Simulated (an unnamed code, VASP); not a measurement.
# Cross-check of Os3C2 (graphene on Os) between VASP and the unnamed code, part 2 of 2

Aim: how closely do two programs agree when they are given the same cell, functional and k mesh?  The structure shown is the end of the VASP relaxation below.

VASP 6.6.1 and the unnamed code.

So far: Set-up; VASP: relaxation, PBE with D3(BJ).

## Step 3: unnamed code: single point, PBE with D3(BJ)

Level of this step: the unnamed code beside VASP: Kohn-Sham DFT, plane waves, PBE with D3(BJ) (unnamed code).

The unnamed code runs on its default PAW (the set named soft_2) files.

The same cell, functional, mesh and smearing now go to the unnamed code, which takes its cutoff from its data sets.

Contents of input.yaml:

```yaml
crystal:
  lattice:
    - [4.9263517, 0.0, 0.0]
    - [-2.46317585, 4.26634572, 0.0]
    - [0.0, 0.0, 26.29045684]
  atoms:
    - { symbol: Os, position: [0.0, 0.0, 0.30429292] }
    - { symbol: Os, position: [0.333333, 0.666667, 0.30429292] }
    - { symbol: Os, position: [0.666667, 0.333333, 0.30429292] }
    - { symbol: Os, position: [0.33333333, 0.33333333, 0.38404882] }
    - { symbol: Os, position: [0.66666633, 3.3e-07, 0.38404882] }
    - { symbol: Os, position: [3.3e-07, 0.66666633, 0.38404882] }
    - { symbol: Os, position: [0.0, 0.0, 0.46409851] }
    - { symbol: Os, position: [0.333333, 0.666667, 0.46446391] }
    - { symbol: Os, position: [0.666667, 0.333333, 0.46446391] }
    - { symbol: Os, position: [0.33089075, 0.33089075, 0.54192847] }
    - { symbol: Os, position: [0.66910891, 3.3e-07, 0.54192847] }
    - { symbol: Os, position: [3.3e-07, 0.66910891, 0.54192847] }
    - { symbol: C, position: [0.16688028, 0.33354928, 0.66518972] }
    - { symbol: C, position: [0.16666901, 0.83311972, 0.66518972] }
    - { symbol: C, position: [0.66666667, 0.33333333, 0.66560404] }
    - { symbol: C, position: [0.66645072, 0.83333099, 0.66518972] }
    - { symbol: C, position: [0.33354928, 0.16688028, 0.66518972] }
    - { symbol: C, position: [0.33333333, 0.66666667, 0.66560404] }
    - { symbol: C, position: [0.83311972, 0.16666901, 0.66518972] }
    - { symbol: C, position: [0.83333099, 0.66645072, 0.66518972] }
hamiltonian:
  xc: pbe
  pseudopotentials: { kind: paw }
  dispersion: d3bj
kpoints:
  mp_grid: { grid: [6, 6, 1] }
scf:
  occupations: { method: methfessel_paxton, width: 0.1 }
  n_extra_bands: 9
efield:
  axis: 3
  dipole_correction: true
  ramp_width: 0.04
output:
  forces: true
  eigenvalues: true
```

On the command line:

```console
$ dft run input.yaml --threads 8 --pin off --max-ram 18432MiB --backend cpu --events-out ev --progress --plain --runs-dir out
```

Numbers of over 12 decimals in the logs are rounded to 6 here.

The program printed:

```text
Warning: the atoms were moved onto the symmetric positions of the space group found under crystal.symmetry.tolerance 1.0e-5 (fractional; no operation is sought that the atoms, as they stand in a round, miss by more than twice it, and no atom is moved by as much as it), and the run uses the moved positions. Before a round's move an operation carried an atom to 4.93e-6 Å from where it should land, the largest such dist [...]
scf.n_extra_bands = 9 over 112 filled bands (N_el = 224.0): the run solves 121 bands
Engine: dft, aarch64-unknown-linux-gnu
Pseudopotentials: kind: paw
Pseudopotential: Os, paw, valence charge 16, recommended cutoff 420 eV (normal), Os.paw
Pseudopotential: C, paw, valence charge 4, recommended cutoff 420 eV (normal), C.paw
Functional definition: PBE
  parameter kappa = 0.804
  parameter beta = 0.066725
  exchange = pbe_x(kappa = kappa, mu = beta*pi^2/3)
  correlation = pbe_c(beta = beta)
Crystal: 20 atoms, lattice volume = 552.560 Å³
Basis set: ecut = 420 eV, 10809 PW (Γ), exchange–correlation on 72×72×360 points (8 copies of the dense FFT grid, shifted against one another)
Bands: 121, of which v1, the nominal top of the filled ones, is band 112 counted from 1 (111 counted from 0)
Symmetry: 6 space group operations
Space group: P31m (ITA 157), of the structure as read, at distance tolerance 8.2e-5 Å
k-points: 7 of 36 (time reversal used)
Non-local potential: Os, projectors of the file, l = 0: 3, l = 1: 2, l = 2: 2, l = 3: 1
Non-local potential: C, projectors of the file, l = 0: 2, l = 1: 2, l = 2: 1
PAW form: soft (Blöchl's): semilocal exchange-correlation on the pseudo side does not see the compensation charge
PAW one-centre angular grid: Os, 590 points (default); XC on 64 Gauss nodes
PAW one-centre angular grid: C, 110 points (default); XC on 64 Gauss nodes
Initial density: superposition of atomic densities (neutral atoms: chi_scale 0, normalization atom), corrected by the library's trained network
Initial wavefunctions: pseudopotential atomic-orbital guess
Functional: x = pbe(κ = 0.804, μ = 0.219515), c = pbe(β = 0.066725)
SCF iter   1: F=—  HF=-138619.879990 eV  |F-HF|=—  |Δ(HF+E_count)|=         —  Δρ=1.20e-2  dr2=1.59e1  ethr=1.77e-3  p=0.219 e·Å  D=7.19e-2 V/Å  ΔV_dip=-1.89 eV  dr2_dipole=6.71e0  V_vac-E_F(+/−)=3.80/5.69 eV  ⟨swp⟩=7.9  Hψ=3850  notcnv=0
efield: sawtooth ramp at fractional position 0.9649 (placed from the atoms, in the widest stretch of the axis that holds none; the zero of the levels goes with the place), width 0.0400; the density the first Hamiltonian is built on has a dipole p = 0.219 e·Å; the dipole correction subtracts the counter field D = 7.19e-2 V/Å, which shifts the + side's vacuum level by -1.89 eV against the − side's; the planar-averaged density in the ramp window peaks in size at 4.4e-5 e/Å³
preconditioner: auto → LDOS  [metal: Δε(μ)=0.029 eV  Ē_g=5.804 eV  σ=0.100 eV  W_gap=0.24  n_scr=108 (ndim 8)  ℏωp=17.9 eV  f_vac=0.508  D(μ)=12.42/eV (n_scr^D=82)  β→1.0]
SCF iter   2: F=—  HF=-138619.655702 eV  |F-HF|=—  |Δ(HF+E_count)|=   2.24e-1  S|Δr|=    0.00e0  Δρ=4.26e-3  dr2=9.61e-1  ethr=1.77e-3  p=0.137 e·Å  D=4.47e-2 V/Å  ΔV_dip=-1.18 eV  dr2_dipole=4.17e-1  V_vac-E_F(+/−)=4.15/5.33 eV  ⟨swp⟩=2.0  Hψ=1082  notcnv=0  defer=7
SCF iter   3: F=—  HF=-138619.839838 eV  |F-HF|=—  |Δ(HF+E_count)|=   1.84e-1  S|Δr|=    0.00e0  Δρ=5.64e-3  dr2=2.81e0  ethr=4.29e-4  p=0.031 e·Å  D=1.01e-2 V/Å  ΔV_dip=-0.27 eV  dr2_dipole=1.36e0  V_vac-E_F(+/−)=4.99/5.25 eV  ⟨swp⟩=3.3  Hψ=1602  notcnv=0  defer=10  recentre
SCF iter   4: F=—  HF=-138619.625224 eV  |F-HF|=—  |Δ(HF+E_count)|=   2.15e-1  S|Δr|=    0.00e0  Δρ=1.03e-3  dr2=1.01e-1  ethr=4.29e-4  p=0.127 e·Å  D=4.17e-2 V/Å  ΔV_dip=-1.10 eV  dr2_dipole=6.44e-2  V_vac-E_F(+/−)=4.19/5.29 eV  ⟨swp⟩=2.3  Hψ=1450  notcnv=0  defer=11
SCF iter   5: F=—  HF=-138619.628248 eV  |F-HF|=—  |Δ(HF+E_count)|=   3.02e-3  S|Δr|=    0.00e0  Δρ=1.56e-3  dr2=3.04e-1  ethr=4.51e-5  p=0.085 e·Å  D=2.79e-2 V/Å  ΔV_dip=-0.73 eV  dr2_dipole=1.62e-1  V_vac-E_F(+/−)=4.51/5.24 eV  ⟨swp⟩=2.3  Hψ=1578  notcnv=0  defer=10  recentre
SCF iter   6: F=—  HF=-138619.620110 eV  |F-HF|=—  |Δ(HF+E_count)|=   8.14e-3  S|Δr|=    0.00e0  Δρ=4.99e-4  dr2=3.09e-2  ethr=4.51e-5  p=0.118 e·Å  D=3.87e-2 V/Å  ΔV_dip=-1.02 eV  dr2_dipole=2.03e-2  V_vac-E_F(+/−)=4.25/5.27 eV  ⟨swp⟩=2.0  Hψ=1294  notcnv=0  defer=10
SCF iter   7: F=—  HF=-138619.618489 eV  |F-HF|=—  |Δ(HF+E_count)|=   1.62e-3  S|Δr|=    0.00e0  Δρ=2.73e-4  dr2=7.79e-3  ethr=1.38e-5  p=0.110 e·Å  D=3.62e-2 V/Å  ΔV_dip=-0.95 eV  dr2_dipole=4.70e-3  V_vac-E_F(+/−)=4.30/5.26 eV  ⟨swp⟩=1.1  Hψ=992  notcnv=0  defer=8
SCF iter   8: F=—  HF=-138619.618164 eV  |F-HF|=—  |Δ(HF+E_count)|=   3.26e-4  S|Δr|=    0.00e0  Δρ=1.10e-4  dr2=1.67e-3  ethr=3.48e-6  p=0.105 e·Å  D=3.42e-2 V/Å  ΔV_dip=-0.90 eV  dr2_dipole=9.78e-4  V_vac-E_F(+/−)=4.35/5.25 eV  ⟨swp⟩=2.0  Hψ=985  notcnv=0  defer=8
SCF iter   9: F=—  HF=-138619.618133 eV  |F-HF|=—  |Δ(HF+E_count)|=   3.07e-5  S|Δr|=    0.00e0  Δρ=5.75e-5  dr2=5.36e-4  ethr=7.47e-7  p=0.105 e·Å  D=3.45e-2 V/Å  ΔV_dip=-0.91 eV  dr2_dipole=3.16e-4  V_vac-E_F(+/−)=4.34/5.25 eV  ⟨swp⟩=1.7  Hψ=1027  notcnv=0  defer=8
SCF iter  10: F=—  HF=-138619.618132 eV  |F-HF|=—  |Δ(HF+E_count)|=   7.38e-7  S|Δr|=    0.00e0  Δρ=8.98e-6  dr2=1.25e-5  ethr=2.39e-7  p=0.106 e·Å  D=3.47e-2 V/Å  ΔV_dip=-0.91 eV  dr2_dipole=7.76e-6  V_vac-E_F(+/−)=4.34/5.25 eV  ⟨swp⟩=2.0  Hψ=1059  notcnv=0  defer=8
SCF iter  11: F=—  HF=-138619.617804 eV  |F-HF|=—  |Δ(HF+E_count)|=   3.28e-4  S|Δr|=    0.00e0  Δρ=2.66e-6  dr2=1.19e-7  ethr=5.57e-9  p=0.106 e·Å  D=3.48e-2 V/Å  ΔV_dip=-0.91 eV  dr2_dipole=2.72e-8  V_vac-E_F(+/−)=4.34/5.25 eV  ⟨swp⟩=2.0  Hψ=1224  notcnv=0  defer=8
SCF iter  12: F=-138619.617804 eV  HF=-138619.617804 eV  |F-HF|=4.02e-9  |Δ(HF+E_count)|=   3.02e-8  S|Δr|=    0.00e0  Δρ=1.20e-6  dr2=2.30e-8  ethr=4.46e-11  p=0.106 e·Å  D=3.48e-2 V/Å  ΔV_dip=-0.91 eV  dr2_dipole=3.24e-9  V_vac-E_F(+/−)=4.34/5.25 eV  ⟨swp⟩=12.0  Hψ=3795  notcnv=0
SCF 1 converged in 12 iterations: F = -138619.617804 eV  dr2 = 2.30e-8
  greatest PAW one-centre occupation: 1.000 electrons in one spin orbital (limit 2), on the Os atom at site 6 (counted from 0), in its partial waves of l = 0
SCF converged after 12 iterations
Stability not checked: this state was not tested for a lower state beside it, because cold or Methfessel-Paxton smearing, or corrected tetrahedra, fill the levels in a way that the test cannot read (fill_not_monotonic; see scf.lower_state_search)
Free energy (F): -138619.617804 eV
Harris-Foulkes:  -138619.617804 eV  (|F-HF|=4.02e-9)
Internal energy: -138619.629496 eV  (E = F + TS)
E sigma→0 (E₀):  -138619.620727 eV
Entropy (-TS):   0.011692 eV (0.585 meV/atom)
Fermi energy:    6.105555 eV
Dipole field:    D = 0.034726 V/Å  (p = 0.106041 e·Å, saw-weighted, corrected)
Work function:   Φ+ = 4.3366 eV   Φ− = 5.2496 eV
Levels:          The Fermi level and band energies are counted from a zero that moves with the ramp; work functions are not
--- Per-component energies (eV) ---
  E_band       = -4640.849845
  E_kinetic    = 7436.133762
  E_local      = -345959.360836  (includes V_loc(G=0)·N_el)
  E_nonlocal   = 191.094298
  E_hartree    = 170053.517563
  E_xc         = -3565.933580
  E_vxc        = -3858.793290  (∫ρ·V_xc dr)
  E_paw        = -108931.749241  (= ΣΔE_a)
  E_vpaw       = -2562.426131  (= ΣTr[D̂ρ^β])
  E_aug_tail   = -0.000728  (compensation charges beyond the density's cutoff)
  E_efield     = 0.001841  (sawtooth field / dipole correction)
  E_vefield    = 5.479343  (∫n·V_field dr)
  E_ewald      = 142163.472870
  E_disp       = -6.805443  (pairwise vdW)
  E_smearing   = 0.011692  (= −TS)
  E_closure    = 0.000000  (closes the sum)
  Σ components = -138619.617804   (vs F -138619.617804, Δ=0.00e0)
--- Forces (eV/Å), atoms counted from 1 ---
  atom   1  Os    -0.00000000    -0.00000000     0.71249244
  atom   2  Os    -0.00000000    -0.00000000     0.71630562
  atom   3  Os    -0.00000000    -0.00000000     0.71630562
  atom   4  Os     0.01029278     0.01782762    -0.79295387
  atom   5  Os    -0.02058556     0.00000000    -0.79295387
  atom   6  Os     0.01029278    -0.01782762    -0.79295387
  atom   7  Os     0.00000000    -0.00000000    -0.02919286
  atom   8  Os     0.00000000    -0.00000000    -0.03132915
  atom   9  Os     0.00000000     0.00000000    -0.03132915
  atom  10  Os     0.01024624     0.01774701     0.04348791
  atom  11  Os    -0.02049248     0.00000000     0.04348791
  atom  12  Os     0.01024624    -0.01774701     0.04348791
  atom  13  C     -0.00937063     0.00620700     0.02204513
  atom  14  C      0.01006074     0.00501171     0.02204513
  atom  15  C     -0.00000000     0.00000000     0.03140491
  atom  16  C     -0.00069011    -0.01121871     0.02204513
  atom  17  C      0.01006074    -0.00501171     0.02204513
  atom  18  C     -0.00000000    -0.00000000     0.03140491
  atom  19  C     -0.00069011     0.01121871     0.02204513
  atom  20  C     -0.00937063    -0.00620700     0.02204513
  max |Σ_I F_I| component: 6.48e-5 eV/Å
--- Band table (eV; the first three rows and the last of 7) ---
  k-point 0: bands = [... 108 lower, 5.0723, 5.6722, 5.6722, 5.8648, 6.3615, 6.3615, 6.8071, 6.8071, ... 5 higher]
  k-point 1: bands = [... 108 lower, 5.0472, 5.5412, 5.6022, 5.7049, 5.8743, 6.3271, 6.6587, 6.6728, ... 5 higher]
  k-point 2: bands = [... 108 lower, 5.4973, 5.5903, 5.7756, 5.8675, 6.0560, 6.2485, 6.3985, 6.4281, ... 5 higher]
  k-point 6: bands = [... 108 lower, 6.0395, 6.0395, 6.2238, 6.2238, 6.2480, 6.5304, 6.5430, 6.5430, ... 5 higher]
```

It took 14 s on 8 threads of Arm Neoverse N1, shared host; peak memory 2.2 GiB; 1.7 min of CPU time.

In the SCF lines HF is the Harris–Foulkes energy and dr2 the Hartree energy of the density residual, in eV; the loop may stop once dr2 is under the threshold and the program's other checks hold. Hψ counts applications of the Hamiltonian.

## Step 4: Comparison

Known differences besides the PAW data sets themselves: the data sets hold 224 valence electrons in the unnamed code (default PAW (the set named soft_2) files) and 128 in VASP; the cutoff is 420 eV in the unnamed code and 400 eV in VASP (PREC = Normal, projectors in real space). Total energies have different zeros and are not compared.

Forces on 10 of the 20 atoms, picked by the larger force of the two programs (eV/Å; atoms numbered as in POSCAR):

| atom | unnamed code x, y, z | VASP x, y, z |
| --- | --- | --- |
| Os1 | 0.000, 0.000, 0.712 | 0.000, 0.000, 0.746 |
| Os2 | 0.000, 0.000, 0.716 | 0.000, 0.000, 0.748 |
| Os3 | 0.000, 0.000, 0.716 | 0.000, 0.000, 0.748 |
| Os4 | 0.010, 0.018, -0.793 | 0.010, 0.018, -0.794 |
| Os5 | -0.021, 0.000, -0.793 | -0.020, 0.000, -0.794 |
| Os6 | 0.010, -0.018, -0.793 | 0.010, -0.018, -0.794 |
| Os10 | 0.010, 0.018, 0.043 | 0.010, 0.018, 0.007 |
| Os11 | -0.020, 0.000, 0.043 | -0.021, 0.000, 0.007 |
| Os12 | 0.010, -0.018, 0.043 | 0.010, -0.018, 0.007 |
| C15 | 0.000, 0.000, 0.031 | 0.000, 0.000, 0.026 |

The forces differ by 12 meV/Å r.m.s., which is 5.1 % of the r.m.s. force of 0.24 eV/Å (both taken over all components, held atoms included).

## Step 5: Looking for the cause

The difference is large enough to ask for its cause, so further runs change the set-up of one program at a time, as the table lists.

| run | r.m.s. force difference (% of the r.m.s. force) |
| --- | --- |
| as above | 5.1 |
| unnamed code's larger PAW set (cutoff 800 eV) | 5.8 |
| norm-conserving potentials (cutoff 1116 eV) | 5.8 |

Wall times of the further runs, in the table's order: the unnamed code 39 s and the unnamed code 56 s, on 8 threads of Arm Neoverse N1, shared host.

## Step 6: Outcome

| Property | Result |
| --- | --- |
| r.m.s. force difference (single point, PBE with D3(BJ)) | 5.1 % of the r.m.s. force |

In words: The r.m.s. force difference is 5.1 % of the r.m.s. force (single point, PBE with D3(BJ)), beyond the 3 % picked in this series as the mark of a large difference. For single point, PBE with D3(BJ): no further run halves the r.m.s. force difference; only the unnamed code's side was varied, and the unnamed code's runs with other potentials lie closer to each other than to VASP, which for this quantity points to VASP's side; this was not tested here. How closely two codes agree says nothing of how well the functional describes the real material.

[Lines on the potential files, build, host, timing and source positions are cut from VASP's logs without a mark.]

[Logs are printed without paths, hosts, clocks, repeated set-up lines and the standing remarks that a program may print on its own settings, such as how far it seeks lower states.]

[Hosts, paths, dates, database ids (printed as entryN), source tags and the programs' standing remarks are cut or masked in the printed files.]
